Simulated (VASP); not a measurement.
All values below come from PBEsol GGA, VASP's PBE PAW potentials (set 64) (plane waves; VASP).

A VASP calculation is set up with these files.

**INCAR**
```
! general
SYSTEM  = HgO
PREC    = Accurate
ENCUT   = 520
LREAL   = .FALSE.
LASPH   = .TRUE.

! electronic loop
EDIFF   = 1E-6
NELM    = 100
ALGO    = Normal
LMAXMIX = 6

! smearing
ISMEAR  = 0
SIGMA   = 0.05

! functional
GGA     = PS

! ions
IBRION  = 2
NSW     = 60
ISIF    = 3
EDIFFG  = -0.02

! output
LWAVE   = .FALSE.
LCHARG  = .FALSE.
```

**POSCAR**
```
HgO
1.0
  3.5951520068   0.0000000000   0.0000000000
 -1.7975760034   3.1134932714   0.0000000000
  0.0000000000   0.0000000000   8.8324572012
Hg O
3 3
direct
  0.7621541760   0.7621541760   1.0000000000
  0.2378458240   0.0000000000   0.6666670000
  0.0000000000   0.2378458240   0.3333330000
  0.4581989500   0.4581989500   0.5000000000
  0.5418010500   0.0000000000   0.1666670000
  0.0000000000   0.5418010500   0.8333330000
```

KPOINTS:
```
Regular mesh
0
Gamma
7 7 3
```

POTCAR, in this order: Hg O (PBE.64 set). Program: vasp_std.

Output of the run:

**OUTCAR**
```
 ion  position               nearest neighbor table
   1  0.762  0.762  0.000-   6 2.05   5 2.05   6 2.85   5 2.85   5 2.89   6 2.89   2 3.30   3 3.30
                             2 3.82   3 3.82   3 3.82   2 3.82
   2  0.238  0.000  0.667-   6 2.05   4 2.05   6 2.85   4 2.85   6 2.89   4 2.89   1 3.30   3 3.30
                             1 3.82   1 3.82   3 3.82   3 3.82
   3  0.000  0.238  0.333-   5 2.05   4 2.05   5 2.85   4 2.85   5 2.89   4 2.89   1 3.30   2 3.30
                             1 3.82   1 3.82   2 3.82   2 3.82
   4  0.458  0.458  0.500-   3 2.05   2 2.05   3 2.85   2 2.85   2 2.89   3 2.89
   5  0.542  0.000  0.167-   3 2.05   1 2.05   3 2.85   1 2.85   3 2.89   1 2.89
   6  0.000  0.542  0.833-   2 2.05   1 2.05   2 2.85   1 2.85   2 2.89   1 2.89
  LATTYP: Found a hexagonal cell.
 ALAT       =     3.5951520068
 C/A-ratio  =     2.4567687776
 Subroutine PRICEL returns:
 Original cell was already a primitive cell.
 Subroutine GETGRP returns: Found  6 space group operations
The static configuration has the point symmetry C_2 .
 The point group associated with its full space group is D_3 .
The dynamic configuration has the point symmetry C_2 .
 Subroutine INISYM returns: Found  6 space group operations
 Subroutine IBZKPT returns following result:
 Found     20 irreducible k-points:

 Following reciprocal coordinates:
            Coordinates               Weight
...
```

OSZICAR:
```
...
DAV:   3    -0.191994444506E+02    0.12418E-03   -0.17192E-04  1352   0.137E-01    0.860E-02
DAV:   4    -0.191994059847E+02    0.38466E-04   -0.53408E-05  1480   0.552E-02    0.247E-02
DAV:   5    -0.191994036885E+02    0.22962E-05   -0.81854E-06  1512   0.258E-02    0.809E-03
DAV:   6    -0.191994042675E+02   -0.57896E-06   -0.10236E-06   720   0.805E-03
   2 F= -.19199404E+02 E0= -.19199404E+02  d E =-.370184E-03
       N       E                     dE             d eps       ncg     rms          rms(c)
DAV:   1    -0.192089267195E+02   -0.95230E-02   -0.91653E-01  1280   0.664E+00    0.753E-01
DAV:   2    -0.192013050297E+02    0.76217E-02   -0.29849E-02  1512   0.136E+00    0.313E-01
DAV:   3    -0.192002101034E+02    0.10949E-02   -0.15228E-03  1352   0.409E-01    0.253E-01
DAV:   4    -0.191998635927E+02    0.34651E-03   -0.46292E-04  1488   0.162E-01    0.752E-02
DAV:   5    -0.191998362246E+02    0.27368E-04   -0.71378E-05  1536   0.765E-02    0.239E-02
DAV:   6    -0.191998388211E+02   -0.25965E-05   -0.99838E-06  1344   0.246E-02    0.703E-03
DAV:   7    -0.191998387763E+02    0.44788E-07   -0.33812E-07   696   0.511E-03
   3 F= -.19199839E+02 E0= -.19199839E+02  d E =-.804693E-03
       N       E                     dE             d eps       ncg     rms          rms(c)
DAV:   1    -0.191999554725E+02   -0.11665E-03   -0.91959E-03  1280   0.609E-01    0.310E-02
DAV:   2    -0.191999508762E+02    0.45963E-05   -0.11374E-04  1552   0.737E-02    0.173E-02
DAV:   3    -0.191999455045E+02    0.53717E-05   -0.53467E-06  1464   0.209E-02    0.762E-03
DAV:   4    -0.191999446394E+02    0.86504E-06   -0.17504E-06   760   0.106E-02
   4 F= -.19199945E+02 E0= -.19199945E+02  d E =-.105863E-03
       N       E                     dE             d eps       ncg     rms          rms(c)
DAV:   1    -0.192003394147E+02   -0.39391E-03   -0.82699E-02  1280   0.183E+00    0.924E-02
DAV:   2    -0.192002998530E+02    0.39562E-04   -0.10241E-03  1552   0.221E-01    0.516E-02
DAV:   3    -0.192002520969E+02    0.47756E-04   -0.48184E-05  1568   0.630E-02    0.234E-02
DAV:   4    -0.192002436562E+02    0.84407E-05   -0.17019E-05  1488   0.323E-02    0.108E-02
DAV:   5    -0.192002436336E+02    0.22660E-07   -0.14496E-06   704   0.104E-02
   5 F= -.19200244E+02 E0= -.19200244E+02  d E =-.404857E-03
       N       E                     dE             d eps       ncg     rms          rms(c)
DAV:   1    -0.192011447660E+02   -0.90111E-03   -0.33099E-01  1280   0.365E+00    0.185E-01
DAV:   2    -0.192009852899E+02    0.15948E-03   -0.41252E-03  1552   0.444E-01    0.104E-01
DAV:   3    -0.192007938148E+02    0.19148E-03   -0.19483E-04  1568   0.127E-01    0.469E-02
DAV:   4    -0.192007582234E+02    0.35591E-04   -0.69659E-05  1488   0.653E-02    0.213E-02
DAV:   5    -0.192007583080E+02   -0.84555E-07   -0.63329E-06  1368   0.209E-02
   6 F= -.19200758E+02 E0= -.19200758E+02  d E =-.919532E-03
       N       E                     dE             d eps       ncg     rms          rms(c)
DAV:   1    -0.192029989783E+02   -0.22408E-02   -0.13250E+00  1280   0.731E+00    0.372E-01
DAV:   2    -0.192023649755E+02    0.63400E-03   -0.16712E-02  1552   0.892E-01    0.209E-01
DAV:   3    -0.192016021239E+02    0.76285E-03   -0.79361E-04  1592   0.259E-01    0.957E-02
DAV:   4    -0.192014506919E+02    0.15143E-03   -0.29004E-04  1488   0.133E-01    0.426E-02
DAV:   5    -0.192014514508E+02   -0.75891E-06   -0.27391E-05  1368   0.429E-02    0.279E-02
DAV:   6    -0.192014525189E+02   -0.10681E-05   -0.20361E-06   912   0.102E-02    0.500E-03
DAV:   7    -0.192014524254E+02    0.93544E-07   -0.46732E-07   640   0.617E-03
   7 F= -.19201452E+02 E0= -.19201452E+02  d E =-.161365E-02
       N       E                     dE             d eps       ncg     rms          rms(c)
DAV:   1    -0.192075509243E+02   -0.60984E-02   -0.53086E+00  1280   0.146E+01    0.744E-01
DAV:   2    -0.192051379856E+02    0.24129E-02   -0.68708E-02  1560   0.180E+00    0.424E-01
DAV:   3    -0.192021410684E+02    0.29969E-02   -0.32562E-03  1584   0.529E-01    0.198E-01
DAV:   4    -0.192014698628E+02    0.67121E-03   -0.12370E-03  1496   0.276E-01    0.847E-02
DAV:   5    -0.192014740832E+02   -0.42204E-05   -0.12641E-04  1352   0.901E-02    0.555E-02
DAV:   6    -0.192014774141E+02   -0.33309E-05   -0.91676E-06  1496   0.208E-02    0.120E-02
DAV:   7    -0.192014769497E+02    0.46439E-06   -0.27970E-06  1008   0.142E-02
   8 F= -.19201477E+02 E0= -.19201477E+02  d E =-.163817E-02
       N       E                     dE             d eps       ncg     rms          rms(c)
DAV:   1    -0.192030958503E+02   -0.16184E-02   -0.11915E+00  1280   0.693E+00    0.357E-01
DAV:   2    -0.192025097614E+02    0.58609E-03   -0.14617E-02  1560   0.839E-01    0.196E-01
DAV:   3    -0.192018115213E+02    0.69824E-03   -0.67659E-04  1552   0.237E-01    0.854E-02
DAV:   4    -0.192016946170E+02    0.11690E-03   -0.22631E-04  1480   0.117E-01    0.391E-02
DAV:   5    -0.192016952329E+02   -0.61587E-06   -0.18501E-05  1376   0.363E-02    0.254E-02
DAV:   6    -0.192016952839E+02   -0.51018E-07   -0.16763E-06   840   0.967E-03
   9 F= -.19201695E+02 E0= -.19201695E+02  d E =-.185651E-02
       N       E                     dE             d eps       ncg     rms          rms(c)
DAV:   1    -0.192020073280E+02   -0.31210E-03   -0.19053E-02  1280   0.878E-01    0.978E-02
DAV:   2    -0.192018811402E+02    0.12619E-03   -0.42346E-04  1520   0.172E-01    0.477E-02
DAV:   3    -0.192018601318E+02    0.21008E-04   -0.24554E-05  1344   0.479E-02    0.365E-02
DAV:   4    -0.192018509519E+02    0.91799E-05   -0.99405E-06  1488   0.254E-02    0.612E-03
DAV:   5    -0.192018507393E+02    0.21260E-06   -0.13421E-06   680   0.106E-02
  10 F= -.19201851E+02 E0= -.19201851E+02  d E =-.155455E-03
       N       E                     dE             d eps       ncg     rms          rms(c)
DAV:   1    -0.192033169897E+02   -0.14660E-02   -0.15249E-01  1280   0.249E+00    0.276E-01
DAV:   2    -0.192023096033E+02    0.10074E-02   -0.33381E-03  1520   0.485E-01    0.135E-01
DAV:   3    -0.192021421147E+02    0.16749E-03   -0.19494E-04  1344   0.134E-01    0.103E-01
DAV:   4    -0.192020729007E+02    0.69214E-04   -0.79567E-05  1488   0.721E-02    0.170E-02
DAV:   5    -0.192020717872E+02    0.11135E-05   -0.11604E-05  1400   0.298E-02    0.973E-03
DAV:   6    -0.192020715082E+02    0.27897E-06   -0.62303E-07   744   0.588E-03
  11 F= -.19202072E+02 E0= -.19202072E+02  d E =-.376224E-03
       N       E                     dE             d eps       ncg     rms          rms(c)
DAV:   1    -0.192023931676E+02   -0.32138E-03   -0.25394E-02  1280   0.983E-01    0.105E-01
DAV:   2    -0.192022307428E+02    0.16242E-03   -0.58431E-04  1568   0.191E-01    0.426E-02
DAV:   3    -0.192022139050E+02    0.16838E-04   -0.29110E-05  1320   0.505E-02    0.371E-02
DAV:   4    -0.192022100302E+02    0.38747E-05   -0.66438E-06  1480   0.197E-02    0.104E-02
DAV:   5    -0.192022102231E+02   -0.19286E-06   -0.94929E-07   664   0.942E-03
  12 F= -.19202210E+02 E0= -.19202210E+02  d E =-.138715E-03
       N       E                     dE             d eps       ncg     rms          rms(c)
DAV:   1    -0.192040859390E+02   -0.18759E-02   -0.22845E-01  1280   0.295E+00    0.314E-01
DAV:   2    -0.192026331693E+02    0.14528E-02   -0.52746E-03  1552   0.570E-01    0.127E-01
DAV:   3    -0.192024814503E+02    0.15172E-03   -0.26451E-04  1336   0.152E-01    0.111E-01
DAV:   4    -0.192024386482E+02    0.42802E-04   -0.58749E-05  1488   0.587E-02    0.313E-02
DAV:   5    -0.192024368154E+02    0.18328E-05   -0.92857E-06  1400   0.282E-02    0.805E-03
DAV:   6    -0.192024373605E+02   -0.54510E-06   -0.11894E-06   704   0.943E-03
  13 F= -.19202437E+02 E0= -.19202437E+02  d E =-.365852E-03
```

### OUTCAR
```
------------------------ aborting loop because EDIFF is reached ----------------------------------------
  FORCE on cell =-STRESS in cart. coord.  units (eV):
  Direction    XX          YY          ZZ          XY          YZ          ZX
  --------------------------------------------------------------------------------------
  Total       -0.0138599     -0.0138599      0.0168443      0.0000000     -0.0000000      0.0000000
  in kB       -0.2260795     -0.2260795      0.2747610      0.0000000     -0.0000000      0.0000000
  external PRESSURE =      -0.0591327 kB  Pullay stress =       0.0000000 kB
  volume of cell :       98.22
      direct lattice vectors                 reciprocal lattice vectors
     3.603407770 -0.000000000 -0.000000000     0.277515081  0.160223391  0.000000000
    -1.801703885  3.120642974  0.000000000     0.000000000  0.320446782  0.000000000
     0.000000000 -0.000000000  8.734777640     0.000000000 -0.000000000  0.114484883
  FREE ENERGIE OF THE ION-ELECTRON SYSTEM (eV)
  ---------------------------------------------------
  free  energy   TOTEN  =       -19.2024373605 eV

  energy  without entropy=      -19.2024373605  energy(sigma->0) =      -19.20243736

 reached required accuracy - stopping structural energy minimisation
```
(Selected blocks of OUTCAR.)

**CONTCAR**
```
HgO
   1.00000000000000
     3.6034077701296767   -0.0000000000000000   -0.0000000000000000
    -1.8017038850648384    3.1206429742496695    0.0000000000000000
     0.0000000000000000   -0.0000000000000000    8.7347776397591392
  Hg              O
     3     3
Direct
     0.7555359956984855    0.7555359956986418    0.0000000000000000
     0.2444640043016707    0.0000000000000000    0.6666669999999968
     0.9999999999998439    0.2444640043013582    0.3333330000000032
     0.4640753457247353    0.4640753457244773    0.5000000000000000
     0.5359246542750069    0.0000000000000000    0.1666669999999968
     0.0000000000002579    0.5359246542755226    0.8333330000000032
```

File OUTCAR:
```
 val. band max:        0.8997254387   @ k =   0.1429   0.0000   0.3333

 cond. band min:       2.1482936620   @ k =   0.0000   0.0000   0.0000


 Fermi energy:         1.1219583793

 k-point     1 :       0.0000    0.0000    0.0000
  band No.  band energies     occupation
      1     -16.7396      2.00000
      2     -16.0653      2.00000
      3     -16.0652      2.00000
      4      -6.0740      2.00000
      5      -6.0740      2.00000
      6      -5.5523      2.00000
      7      -5.4318      2.00000
      8      -5.4317      2.00000
      9      -4.9294      2.00000
     10      -4.6531      2.00000
     11      -4.4671      2.00000
     12      -4.4671      2.00000
     13      -4.2565      2.00000
     14      -4.2565      2.00000
     15      -4.0953      2.00000
     16      -4.0953      2.00000
     17      -4.0498      2.00000
     18      -3.8608      2.00000
     19      -2.5763      2.00000
     20      -2.5763      2.00000
     21      -1.3177      2.00000
     22      -1.2104      2.00000
     23      -0.7552      2.00000
     24      -0.7552      2.00000
     25       0.4588      2.00000
     26       0.7688      2.00000
     27       0.7689      2.00000
     28       2.1483      0.00000
     29       4.2423      0.00000
     30       4.2423      0.00000
     31       7.9474      0.00000
     32       7.9475      0.00000

 k-point     2 :       0.1429    0.0000    0.0000
  band No.  band energies     occupation
      1     -16.6799      2.00000
      2     -16.0575      2.00000
      3     -16.0422      2.00000
      4      -6.1083      2.00000
      5      -6.0577      2.00000
      6      -5.4937      2.00000
      7      -5.3494      2.00000
      8      -5.2605      2.00000
      9      -4.9220      2.00000
     10      -4.6552      2.00000
     11      -4.4828      2.00000
     12      -4.3811      2.00000
     13      -4.2885      2.00000
     14      -4.2568      2.00000
     15      -4.1562      2.00000
     16      -4.0961      2.00000
...
```

Without a dispersion term in the relaxation, distances and binding between the weakly bound layers, chains or molecules are unreliable, and so is what depends on them. Unless said otherwise, spin-orbit coupling is left out, though it shifts the bands of the heavy elements here.

The structure comes from a computed database's HgO entry (P3_221); how it stands against other phases isn't given here. This run relaxes it. Symmetry was kept, so distortions that lower it aren't found. The start is the result of an earlier pass.
